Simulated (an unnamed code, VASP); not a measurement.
# C (linear C chain): VASP beside the unnamed code

Wanted: the spread between two codes on one cell, functional and k mesh. The cell is taken from a series of runs on this material, whose earlier steps may have relaxed, scaled, displaced or heated it; both programs get it as it stands.

Calculated with the unnamed code; plane waves, with VASP 6.6.1 beside it; PBE.

## 1. Set-up

The cell holds 1 atom: 1 C. Its edges and angles: a = 7.500 Å, b = 7.500 Å, c = 1.667 Å, α = 90.0°, β = 90.0°, γ = 90.0°. Vacuum lies along a and b. The structure's axis is c.

## 2. The unnamed code: single point, PBE

The unnamed code runs on its default PAW (the set named soft_2) files.

A single point takes one fixed geometry, so differences don't come from the geometry; what else differs is listed under the comparison.

input.yaml reads:

```yaml
crystal:
  lattice:
    - [7.5, 0.0, 0.0]
    - [0.0, 7.5, 0.0]
    - [0.0, 0.0, 1.6672702159]
  atoms:
    - { symbol: C, position: [0.5, 0.5, 0.0], spin: 0.3 }
magnetization:
  spin_polarized: true
kpoints:
  mp_grid: { grid: [1, 1, 48] }
scf:
  occupations: { method: fermi_dirac, width: 0.05 }
hamiltonian:
  xc: pbe
output:
  transmission:
    e_range: [-2, 2]
    de: 0.035
    kmesh: [1, 1]
    reduced_basis: true
    leads: [[0, 0]]
  stress: true
```

On the command line:

```console
dft run input.yaml --threads 4 --pin off --max-ram 8192MiB --backend cpu --events-out ev --progress --plain --runs-dir out
```

Numbers of over 12 decimals in the logs are rounded to 6 here.

Log:

```text
Engine: dft, aarch64-unknown-linux-gnu
Pseudopotentials: kind: paw
Pseudopotential: C, paw, valence charge 4, recommended cutoff 420 eV (normal), C.paw
Functional definition: PBE
  parameter kappa = 0.804
  parameter beta = 0.066725
  exchange = pbe_x(kappa = kappa, mu = beta*pi^2/3)
  correlation = pbe_c(beta = beta)
Crystal: 1 atoms, lattice volume = 93.784 Å³
Basis set: ecut = 420 eV, 1837 PW (Γ)
Bands: 7, of which v1, the nominal top of the filled ones, is band 2 counted from 1 (1 counted from 0)
Symmetry: 16 space group operations
Space group: P4/mmm (ITA 123), of the structure as read, at distance tolerance 4.5e-5 Å
Magnetic group: BNS 123.339 (UNI 999), of the structure as read, at distance tolerance 4.5e-5 Å
k-points: 25 of 48
Non-local potential: C, projectors of the file, l = 0: 2, l = 1: 2, l = 2: 1
PAW form: soft (Blöchl's): semilocal exchange-correlation on the pseudo side does not see the compensation charge
PAW one-centre angular grid: C, 110 points (default); XC on 64 Gauss nodes
Initial density: superposition of atomic densities (neutral atoms: chi_scale 0, normalization atom)
Starting moments: Σ|m| = 0.3 μB on 1 of 1 site
Initial wavefunctions: pseudopotential atomic-orbital guess
Functional: x = pbe(κ = 0.804, μ = 0.219515), c = pbe(β = 0.066725)
iter 1 solved again at ethr=2.50e-3 eV; its pass at ethr=3.10e-3 eV (dr2=1.00e-1 eV) is discarded
SCF iter   1: F=—  HF=-247.168199 eV  |F-HF|=—  |Δ(HF+E_count)|=         —  Δρ=8.19e-3 (↑5.78e-3 ↓8.19e-3)  dr2=1.02e-1  dr2_m=1.16e-2  M=0.126 μB ∫|m|=0.126 μB  β_m=0.30  ethr=2.50e-3  ⟨swp⟩=1.0  Hψ=3418  notcnv=0
preconditioner: auto → none  [insulator: Δε(μ)=0.260 eV  Ē_g=14.452 eV  σ=0.050 eV  W_gap=0.86  n_scr=8 (ndim 8)  ℏωp=7.7 eV  f_vac=0.681  D(μ)=0.33/eV (n_scr^D=0)  ε∞_Penn≈1.3]
SCF iter   2: F=—  HF=-247.155915 eV  |F-HF|=—  |Δ(HF+E_count)|=   1.23e-2  Δρ=5.51e-3 (↑4.21e-3 ↓5.51e-3)  dr2=3.93e-2  dr2_m=6.59e-3  M=0.119 μB ∫|m|=0.119 μB  β_m=0.30  ethr=2.50e-3  ⟨swp⟩=1.0  Hψ=351  notcnv=0
spin-set hold released at iteration 2 (site moments show no strong build): the magnetisation degrees of freedom join the quasi-Newton model from the next iteration; the mixer history was kept
SCF iter   3: F=—  HF=-247.150796 eV  |F-HF|=—  |Δ(HF+E_count)|=   5.12e-3  Δρ=2.44e-3 (↑2.44e-3 ↓1.89e-3)  dr2=1.70e-3  dr2_m=3.40e-3  M=0.116 μB ∫|m|=0.116 μB  β_m=0.30  ethr=9.83e-4  ⟨swp⟩=2.7  Hψ=575  notcnv=0
SCF iter   4: F=—  HF=-247.152679 eV  |F-HF|=—  |Δ(HF+E_count)|=   1.88e-3  Δρ=1.67e-3 (↑1.67e-3 ↓1.21e-3)  dr2=5.83e-4  dr2_m=1.63e-3  M=0.111 μB ∫|m|=0.111 μB  β_m=0.58  ethr=4.24e-5  ⟨swp⟩=1.0  Hψ=366  notcnv=0
SCF iter   5: F=—  HF=-247.154535 eV  |F-HF|=—  |Δ(HF+E_count)|=   1.86e-3  Δρ=2.96e-4 (↑2.57e-4 ↓2.96e-4)  dr2=3.10e-6  dr2_m=6.45e-5  M=0.089 μB ∫|m|=0.089 μB  β_m=0.79  ethr=1.46e-5  ⟨swp⟩=2.2  Hψ=490  notcnv=0
SCF iter   6: F=—  HF=-247.154641 eV  |F-HF|=—  |Δ(HF+E_count)|=   1.07e-4  Δρ=1.58e-4 (↑1.51e-4 ↓1.58e-4)  dr2=8.04e-8  dr2_m=2.05e-5  M=0.080 μB ∫|m|=0.081 μB  β_m=0.89  ethr=2.50e-9  ⟨swp⟩=5.0  Hψ=2215  notcnv=0
SCF iter   7: F=—  HF=-247.154704 eV  |F-HF|=—  |Δ(HF+E_count)|=   6.23e-5  Δρ=4.11e-5 (↑3.90e-5 ↓4.11e-5)  dr2=2.95e-8  dr2_m=1.37e-6  M=0.069 μB ∫|m|=0.069 μB  β_m=0.95  ethr=2.01e-9  ⟨swp⟩=7.5  Hψ=2187  notcnv=0
SCF iter   8: F=—  HF=-247.154710 eV  |F-HF|=—  |Δ(HF+E_count)|=   6.56e-6  Δρ=1.38e-5 (↑1.34e-5 ↓1.38e-5)  dr2=1.92e-9  dr2_m=1.59e-7  M=0.065 μB ∫|m|=0.065 μB  β_m=0.97  ethr=7.38e-10  ⟨swp⟩=6.6  Hψ=1936  notcnv=0
SCF iter   9: F=—  HF=-247.154711 eV  |F-HF|=—  |Δ(HF+E_count)|=   8.83e-7  Δρ=4.24e-6 (↑4.15e-6 ↓4.24e-6)  dr2=1.66e-11  dr2_m=1.51e-8  M=0.063 μB ∫|m|=0.063 μB  β_m=0.99  ethr=4.80e-11  ⟨swp⟩=5.3  Hψ=1741  notcnv=0
SCF iter  10: F=—  HF=-247.154711 eV  |F-HF|=—  |Δ(HF+E_count)|=   9.04e-8  Δρ=8.70e-7 (↑8.70e-7 ↓8.66e-7)  dr2=2.13e-13  dr2_m=6.47e-10  M=0.062 μB ∫|m|=0.062 μB  β_m=0.99  ethr=1.00e-12  ⟨swp⟩=4.4  Hψ=1131  notcnv=0
SCF iter  11: F=—  HF=-247.154711 eV  |F-HF|=—  |Δ(HF+E_count)|=   3.86e-9  Δρ=1.35e-7 (↑1.35e-7 ↓1.29e-7)  dr2=5.58e-14  dr2_m=1.50e-11  M=0.062 μB ∫|m|=0.062 μB  β_m=1.00  ethr=1.00e-12  ⟨swp⟩=3.4  Hψ=915  notcnv=0
SCF iter  12: F=-247.154711 eV  HF=-247.154711 eV  |F-HF|=3.98e-13  |Δ(HF+E_count)|=  8.54e-11  Δρ=1.78e-8 (↑1.75e-8 ↓1.78e-8)  dr2=3.19e-16  dr2_m=2.67e-13  M=0.062 μB ∫|m|=0.062 μB  ethr=1.00e-12  ⟨swp⟩=2.0  Hψ=604  notcnv=0
SCF 1 converged in 12 iterations: F = -247.154711 eV  dr2 = 3.19e-16
  greatest PAW one-centre occupation: 0.653 electrons in one spin orbital (limit 2), on the C atom at site 0 (counted from 0), in its partial waves of l = 0
transmission: 6 of 36 steps passed
transmission: 9 of 36 steps passed
[...]
transmission: 36 of 36 steps passed
SCF converged after 12 iterations
Magnetization: 0.0618 μB (2.0309 up, 1.9691 down)
Absolute magnetization: 0.0618 μB (∫|ρ↑−ρ↓|, with the PAW one-centre terms)
Spin contamination: 0.0000 ħ² per cell (⟨S²⟩ above its minimum at these occupations)
Per-site moments (μB) at R_I (Å): [(0.033027, 0.687749)]
Free energy (F): -247.154711 eV
Harris-Foulkes:  -247.154711 eV  (|F-HF|=3.98e-13)
Internal energy: -247.147720 eV  (E = F + TS)
E sigma→0 (E₀):  -247.151216 eV
Entropy (-TS):   -0.006991 eV (-6.991 meV/atom)
Fermi energy:    -5.128445 eV
--- Per-component energies (eV) ---
  E_band       = -43.334725
  E_kinetic    = 75.334634
  E_local      = -349.800638  (includes V_loc(G=0)·N_el)
  E_nonlocal   = 26.160776
  E_hartree    = 131.336542
  E_xc         = -43.040216
  E_vxc        = -52.806595  (∫ρ·V_xc dr)
  E_paw        = -97.813858  (= ΣΔE_a)
  E_vpaw       = -4.895990  (= ΣTr[D̂ρ^β])
  E_aug_tail   = 0.000004  (compensation charges beyond the density's cutoff)
  E_ewald      = 10.675035
  E_smearing   = -0.006991  (= −TS)
  E_closure    = -0.000000  (closes the sum)
  Σ components = -247.154711   (vs F -247.154711, Δ=0.00e0)
--- Stress (GPa, compression-positive) ---
        0.024282       0.000000       0.000000
        0.000000       0.024282       0.000000
        0.000000       0.000000     -21.216749
  P = ⅓ Tr σ = -7.0561 GPa (-70.561 kbar)
--- Band table (eV; the first three rows and the last of 50) ---
  k-point 0 ↑: bands = ["-17.9555", "-7.5243", "-7.5243", "0.0974", "2.2655", "2.8646", "2.8646"]
  k-point 1 ↑: bands = ["-17.9393", "-7.5042", "-7.5042", "0.1199", "2.2890", "2.8874", "2.8874"]
  k-point 2 ↑: bands = ["-17.8907", "-7.4438", "-7.4438", "0.1875", "2.3595", "2.9559", "2.9559"]
  k-point 24 ↓: bands = ["-10.8792", "-5.5430", "0.1656", "0.1656", "11.7024", "11.7024", "13.1565"]
--- Transmission ---
  basis      : 497 plane waves across, 3 finite elements along
  points     : 1, standing for a mesh of 1 x 1
  filling    : by the input's occupations and mesh, since the crystals that have channels conduct as metals do. If one of these is a semiconductor, that mesh has misplaced its level
  energies   : 115 from -2.000000 to 1.990000 eV about the Fermi level, 0.035000 eV apart; the leads are filled to 0.000000 eV, and channels, transmission and decay are at -0.005000 eV
  crystal 0  : C1, at the sites [0, 0], period 1.6673 Å: whole cells are its period
    offset         : up to 0.0000 Å between an atom of the period and one for which it stands
    filled         : 0.4 meV over the level at which it is neutral
    channels       : 3.000000e0 up, 3.000000e0 down
    conductance    : 4.1323e14 S/m² at 300 K; may be off by some 0.0 % by where its bands' edges are placed, 0.0 % from the distance to neutral
```

The job ended after 11 s (4 threads of Arm Neoverse V2, shared host).

## 3. VASP: single point, PBE

The same cell, functional, mesh and smearing now go to VASP, with its own data sets.

Lines of VASP's logs that name or quote its potential files are left out.

INCAR reads:

```
SYSTEM = C
PREC = Accurate
ENCUT = 600
EDIFF = 1E-06
NELM = 200
ISMEAR = -1
SIGMA = 0.05
LREAL = .FALSE.
ALGO = Normal
GGA = PE
NBANDS = 9
ISPIN = 2
MAGMOM = 0.03
LORBIT = 11
LWAVE = .FALSE.
LCHARG = .FALSE.
ISIF = 2
LASPH = .TRUE.
GGA_COMPAT = .FALSE.
```

POSCAR reads:

```
C
1.0
    7.5000000000      0.0000000000      0.0000000000
    0.0000000000      7.5000000000      0.0000000000
    0.0000000000      0.0000000000      1.6672702159
C
1
Direct
    0.5000000000      0.5000000000      0.0000000000
```

KPOINTS reads:

```
Automatic mesh
0
Gamma
1 1 48
0 0 0
```

Potentials, in the order of the species: C (PBE family, release 64).

On the command line:

```console
mpirun -np 1 vasp_std
```

Log:

```text
[banner, memory and clock lines left out]
running    1 mpi-ranks, on    1 nodes
 distrk:  each k-point on    1 cores,    1 groups
 distr:  one band on    1 cores,    1 groups

 POSCAR found type information on POSCAR C
 POSCAR found :  1 types and       1 ions
 LDA part: xc-table for (Slater+PW92), standard interpolation
 POSCAR, INCAR and KPOINTS ok, starting setup
 FFT: planning ... GRIDC
 FFT: planning ... GRID_SOFT
 FFT: planning ... GRID
 WAVECAR not read
 entering main loop
       N       E                     dE             d eps       ncg     rms          rms(c)
DAV:   1     0.147569141010E+02    0.14757E+02   -0.15307E+03   900   0.292E+02
DAV:   2    -0.423722686474E+01   -0.18994E+02   -0.15380E+02  1289   0.521E+01
DAV:   3    -0.547046358248E+01   -0.12332E+01   -0.12028E+01  1132   0.172E+01
DAV:   4    -0.548594385262E+01   -0.15480E-01   -0.15480E-01  1206   0.217E+00
DAV:   5    -0.548605610899E+01   -0.11226E-03   -0.11226E-03  1132   0.144E-01    0.145E+00
DAV:   6    -0.545986348031E+01    0.26193E-01   -0.21801E-02   992   0.586E-01    0.839E-01
DAV:   7    -0.544846499372E+01    0.11398E-01   -0.30082E-02  1092   0.710E-01    0.132E-01
DAV:   8    -0.544828784345E+01    0.17715E-03   -0.85982E-04   985   0.178E-01    0.554E-02
DAV:   9    -0.544846653299E+01   -0.17869E-03   -0.87790E-05   944   0.750E-02    0.280E-02
DAV:  10    -0.544854791750E+01   -0.81385E-04   -0.31263E-05   937   0.277E-02    0.184E-02
DAV:  11    -0.544872408008E+01   -0.17616E-03   -0.68147E-05   903   0.391E-02    0.117E-02
DAV:  12    -0.544877254658E+01   -0.48467E-04   -0.20065E-05   902   0.312E-02    0.118E-02
DAV:  13    -0.544883127001E+01   -0.58723E-04   -0.35035E-05   943   0.380E-02    0.109E-02
DAV:  14    -0.544881599557E+01    0.15274E-04   -0.95918E-06  1097   0.158E-02    0.107E-02
DAV:  15    -0.544882090329E+01   -0.49077E-05   -0.66172E-06   912   0.147E-02    0.996E-03
DAV:  16    -0.544885752343E+01   -0.36620E-04   -0.19044E-04   916   0.646E-02    0.361E-03
DAV:  17    -0.544891919428E+01   -0.61671E-04   -0.40791E-05   962   0.320E-02    0.612E-03
DAV:  18    -0.544892876450E+01   -0.95702E-05   -0.55212E-06  1025   0.115E-02    0.347E-03
DAV:  19    -0.544893190573E+01   -0.31412E-05   -0.26282E-06  1027   0.759E-03    0.200E-03
DAV:  20    -0.544893251238E+01   -0.60665E-06   -0.14844E-06   964   0.575E-03
   1 F= -.54489325E+01 E0= -.54455121E+01  d E =-.684090E-02  mag=     0.0654
```

From OUTCAR (step 3):

```text
ion  position               nearest neighbor table
   1  0.500  0.500  0.000-

  LATTYP: Found a simple tetragonal cell.
 ALAT       =     7.5000000000
 C/A-ratio  =     0.2223026955

 Subroutine GETGRP returns: Found 16 space group operations
 (whereof 16 operations were pure point group operations)

The static configuration has the point symmetry D_4h.

 Found     25 irreducible k-points:

   k-points           NKPTS =     25   k-points in BZ     NKDIM =     25   number of bands    NBANDS=      9

   dimension x,y,z NGX =    60 NGY =   60 NGZ =   14
   dimension x,y,z NGXF=   120 NGYF=  120 NGZF=   28

   ENCUT  =  600.0 eV  44.10 Ry    6.64 a.u.  14.98 14.98  3.33*2*pi/ulx,y,z

   NELECT =       4.0000    total number of electrons

 k-points in reciprocal lattice and weights: Automatic mesh
   0.00000000  0.00000000  0.00000000       0.021
   0.00000000  0.00000000  0.02083333       0.042
   0.00000000  0.00000000  0.04166667       0.042
   0.00000000  0.00000000  0.06250000       0.042
   0.00000000  0.00000000  0.08333333       0.042
   0.00000000  0.00000000  0.10416667       0.042
   0.00000000  0.00000000  0.12500000       0.042
   0.00000000  0.00000000  0.14583333       0.042
   0.00000000  0.00000000  0.16666667       0.042
[...]
0.00000000  0.00000000  0.47916667       0.042
   0.00000000  0.00000000  0.50000000       0.021

 average (electrostatic) potential at core
       1 -61.4735

 E-fermi :  -5.3459

 spin component 1
 k-point     1 :       0.0000    0.0000    0.0000
  band No.  band energies     occupation
      1     -18.1763      1.00000
      2      -7.7434      1.00000
      3      -7.7434      1.00000
      4      -0.1132      0.00000
      5       2.0446      0.00000
      6       2.6511      0.00000
      7       2.6511      0.00000
      8       3.6763      0.00000
    ...

 k-point     2 :       0.0000    0.0000    0.0208
  band No.  band energies     occupation
      1     -18.1600      1.00000
      2      -7.7233      1.00000
      3      -7.7233      1.00000
      4      -0.0907      0.00000
      5       2.0680      0.00000
      6       2.6739      0.00000
      7       2.6739      0.00000
      8       3.6979      0.00000
    ...

 k-point     3 :       0.0000    0.0000    0.0417
  band No.  band energies     occupation
      1     -18.1113      1.00000
      2      -7.6631      1.00000
      3      -7.6631      1.00000
      4      -0.0232      0.00000
      5       2.1385      0.00000
      6       2.7423      0.00000
      7       2.7423      0.00000
      8       3.7624      0.00000
    ...

 k-point     4 :       0.0000    0.0000    0.0625
  band No.  band energies     occupation
      1     -18.0302      1.00000
      2      -7.5628      1.00000
      3      -7.5628      1.00000
      4       0.0892      0.00000
      5       2.2559      0.00000
      6       2.8563      0.00000
      7       2.8563      0.00000
      8       3.8691      0.00000
    ...

 k-point     5 :       0.0000    0.0000    0.0833
  band No.  band energies     occupation
      1     -17.9169      1.00000
      2      -7.4229      1.00000
      3      -7.4229      1.00000
      4       0.2461      0.00000
      5       2.4203      0.00000
      6       3.0157      0.00000
      7       3.0157      0.00000
      8       4.0165      0.00000
    ...

 k-point     6 :       0.0000    0.0000    0.1042
  band No.  band energies     occupation
      1     -17.7715      1.00000
      2      -7.2437      1.00000
      3      -7.2437      1.00000
      4       0.4470      0.00000
      5       2.6316      0.00000
      6       3.2204      0.00000
      7       3.2204      0.00000
      8       4.2015      0.00000
    ...

  Total        0.0084333      0.0084333    -12.4324831      0.0000000     -0.0000000      0.0000000
  in kB        0.1440713      0.1440713   -212.3928730      0.0000000     -0.0000000      0.0000000
  external PRESSURE =     -70.7015768 kB  Pullay stress =       0.0000000 kB

  energy-cutoff  :      600.00
  volume of cell :       93.78
      direct lattice vectors                 reciprocal lattice vectors
     7.500000000  0.000000000  0.000000000     0.133333333  0.000000000  0.000000000
     0.000000000  7.500000000  0.000000000     0.000000000  0.133333333  0.000000000
     0.000000000  0.000000000  1.667270216     0.000000000  0.000000000  0.599782801

 POSITION                                       TOTAL-FORCE (eV/Angst)
 -----------------------------------------------------------------------------------
      3.75000      3.75000      0.00000         0.000000      0.000000      0.000000
 -----------------------------------------------------------------------------------
    total drift:                                0.000000      0.000000     -0.000000

  FREE ENERGIE OF THE ION-ELECTRON SYSTEM (eV)
  ---------------------------------------------------
  free  energy   TOTEN  =        -5.4489325124 eV

  energy  without entropy=       -5.4420916174  energy(sigma->0) =       -5.44551206

 total charge
# of ion       s       p       d       tot
------------------------------------------
    1        0.864   1.218   0.000   2.082

 magnetization (x)
# of ion       s       p       d       tot
------------------------------------------
    1        0.015   0.022   0.000   0.037

[... 6 further parts left out ...]
```

## 4. Differences

Known differences besides the potentials themselves: VASP starts from the moments at which the unnamed code ended; the cutoff is 420 eV in the unnamed code and 600 eV in VASP. Total energies have different zeros and are not compared.

Compared:

```csv
quantity,unnamed code,VASP,difference
pressure (GPa),-7.06,-7.07,+0.01
total moment (μB),0.06,0.07,0.00
```

## 5. What came out

```
difference in total moment (single point, PBE) : -0.0036 μB
```

**Reading.** The difference in total moment is -0.0036 μB (single point, PBE). How closely two codes agree says nothing of how well the functional describes the real material.

[Lines on the potential files, build, host, timing and source positions are cut from VASP's logs without a mark.]

[Logs are printed without paths, hosts, clocks, repeated set-up lines and the standing remarks that a program may print on its own settings, such as how far it seeks lower states.]

[Hosts, paths, dates, database ids (printed as entryN), source tags and the programs' standing remarks are cut or masked in the printed files.]

[VASP runs that did not converge can be left out without a line of their own.]
